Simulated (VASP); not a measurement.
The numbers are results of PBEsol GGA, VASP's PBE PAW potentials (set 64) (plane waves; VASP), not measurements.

The input files of a VASP run:

File POSCAR:
```
InN
1
    0.0000000000     2.4900000000     2.4900000000
    2.4900000000     0.0000000000     2.4900000000
    2.4900000000     2.4900000000     0.0000000000
In N
1 1
Direct
  0.0000000000   0.0000000000   0.0000000000
  0.2500000000   0.2500000000   0.2500000000
```

**INCAR**
```
ALGO=Normal
EDIFF=1E-6
EDIFFG=-0.01
ENCUT=520
GGA=PS
IBRION=2
ISIF=3
ISMEAR=0
LASPH=T
LCHARG=F
LMAXMIX=4
LREAL=F
LWAVE=F
NELM=100
NSW=60
PREC=Accurate
SIGMA=0.05
SYSTEM=InN
```

### KPOINTS
```
Automatic
0
G
8 8 8
```

POTCAR, in this order: In_d N (PBE.64 set). Program: vasp_std.

Unless said otherwise, spin-orbit coupling is left out, though it shifts the bands of the heavy elements here.

Task: Predict the energy per atom (σ→0), volume per atom, band gap (on the k-mesh).

Result: 
```yaml
energy per atom (σ→0): -5.778 eV/atom
band gap (on the k-mesh): none (metal, semimetal or under 0.01 eV)
volume_per_atom: 15.52 Å³/atom
```

File OSZICAR:
```
...
       N       E                     dE             d eps       ncg     rms          rms(c)
DAV:   1    -0.115600742092E+02   -0.39338E-02   -0.90244E-02   914   0.788E+00    0.454E-01
DAV:   2    -0.115569201587E+02    0.31541E-02   -0.65700E-03   904   0.227E+00    0.134E-01
DAV:   3    -0.115564503684E+02    0.46979E-03   -0.12112E-03   964   0.126E+00    0.539E-02
DAV:   4    -0.115564384038E+02    0.11965E-04   -0.13698E-04  1126   0.170E-01    0.622E-02
DAV:   5    -0.115564366662E+02    0.17376E-05   -0.64751E-06  1082   0.274E-02    0.304E-02
DAV:   6    -0.115564371795E+02   -0.51323E-06   -0.19773E-06   815   0.490E-02
   3 F= -.11556437E+02 E0= -.11556362E+02  d E =-.389534E-03
```

The compound is InN in the zinc blende structure, a metastable form; wurtzite is the usual one. This run relaxes it. Symmetry was kept, so distortions that lower it aren't found.
